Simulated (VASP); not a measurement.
Output of a VASP run:

File OSZICAR:
```
       N       E                     dE             d eps       ncg     rms          rms(c)
DAV:   1     0.848948732528E+02    0.84895E+02   -0.89913E+03  5368   0.148E+03
DAV:   2    -0.220080479147E+02   -0.10690E+03   -0.10284E+03  6104   0.337E+02
DAV:   3    -0.255904081722E+02   -0.35824E+01   -0.34950E+01  6906   0.541E+01
DAV:   4    -0.256452221958E+02   -0.54814E-01   -0.54460E-01  6465   0.617E+00
DAV:   5    -0.256460956205E+02   -0.87342E-03   -0.87298E-03  6808   0.629E-01    0.228E+01
DAV:   6    -0.222312087045E+02    0.34149E+01   -0.17242E+01  5920   0.319E+01    0.847E+00
DAV:   7    -0.221612420627E+02    0.69967E-01   -0.39456E-01  6135   0.547E+00    0.532E+00
DAV:   8    -0.221355378446E+02    0.25704E-01   -0.87658E-02  5850   0.288E+00    0.444E-01
DAV:   9    -0.221340286756E+02    0.15092E-02   -0.13373E-02  6151   0.765E-01    0.227E-01
DAV:  10    -0.221337411290E+02    0.28755E-03   -0.19532E-03  6105   0.393E-01    0.306E-02
DAV:  11    -0.221337293068E+02    0.11822E-04   -0.73579E-05  6303   0.933E-02    0.179E-02
DAV:  12    -0.221337279973E+02    0.13095E-05   -0.39822E-06  6495   0.227E-02    0.717E-03
DAV:  13    -0.221337277005E+02    0.29674E-06   -0.25506E-07  5830   0.589E-03    0.635E-04
DAV:  14    -0.221337276721E+02    0.28392E-07   -0.70742E-09  2978   0.101E-03
   1 F= -.22133728E+02 E0= -.22133731E+02  d E =0.954694E-05
```

OUTCAR:
```
------------------------ aborting loop because EDIFF is reached ----------------------------------------
  FORCE on cell =-STRESS in cart. coord.  units (eV):
  Direction    XX          YY          ZZ          XY          YZ          ZX
  --------------------------------------------------------------------------------------
  Total       -0.7333856     -0.7333856     -3.2665118      0.0000000      0.0000000      0.0000000
  in kB      -50.3094701    -50.3094701   -224.0792105      0.0000000      0.0000000      0.0000000
  external PRESSURE =    -108.2327169 kB  Pullay stress =       0.0000000 kB
  volume of cell :       23.36
      direct lattice vectors                 reciprocal lattice vectors
     0.000000000  2.239288087  2.328859611    -0.223285250  0.223285250  0.214697356
     2.239288087  0.000000000  2.328859611     0.223285250 -0.223285250  0.214697356
     2.239288087  2.239288087  0.000000000     0.223285250  0.223285250 -0.214697356
  FREE ENERGIE OF THE ION-ELECTRON SYSTEM (eV)
  ---------------------------------------------------
  free  energy   TOTEN  =       -22.1337276721 eV

  energy  without entropy=      -22.1337372191  energy(sigma->0) =      -22.13373085
```
(Selected blocks of OUTCAR.)

POSCAR:
```
TaC
1
    0.0000000000     2.2392880874     2.3288596108
    2.2392880874     0.0000000000     2.3288596108
    2.2392880874     2.2392880874     0.0000000000
Ta C
1 1
Direct
  0.0000000000   0.0000000000   0.0000000000
  0.5000000000   0.5000000000   0.5000000000
```

### Question
Reconstruct the remaining input files.

### Answer
One answer among several that fit: the input of the run itself, PBE GGA, plane waves, VASP's PBE PAW potentials (set 64).

INCAR:
```
# general
SYSTEM  = TaC
PREC    = Accurate
ENCUT   = 600   # plane-wave cut-off (eV)
LREAL   = .FALSE.   # projection in real space or not
LASPH   = .TRUE.

# electronic loop
EDIFF   = 1E-7   # SCF stop (eV)
NELM    = 100
ALGO    = Normal   # blocked Davidson
LMAXMIX = 6   # l cut-off of mixed one-centre charges

# smearing
ISMEAR  = 1   # Methfessel-Paxton
SIGMA   = 0.1   # width (eV)

# functional
GGA     = PE   # PBE

# ions
ISIF    = 2   # forces and stress, cell fixed

# output
LWAVE   = .FALSE.
LCHARG  = .FALSE.
```

File KPOINTS:
```
Automatic
0
G
14 14 14
```

POTCAR, in this order: Ta_pv C (PBE.64 set). Program: vasp_std.

The compound is TaC in the rock salt structure. This cell was strained or had an atom moved on purpose. The electron count is odd and the run is not spin-polarised, which forces a metal.
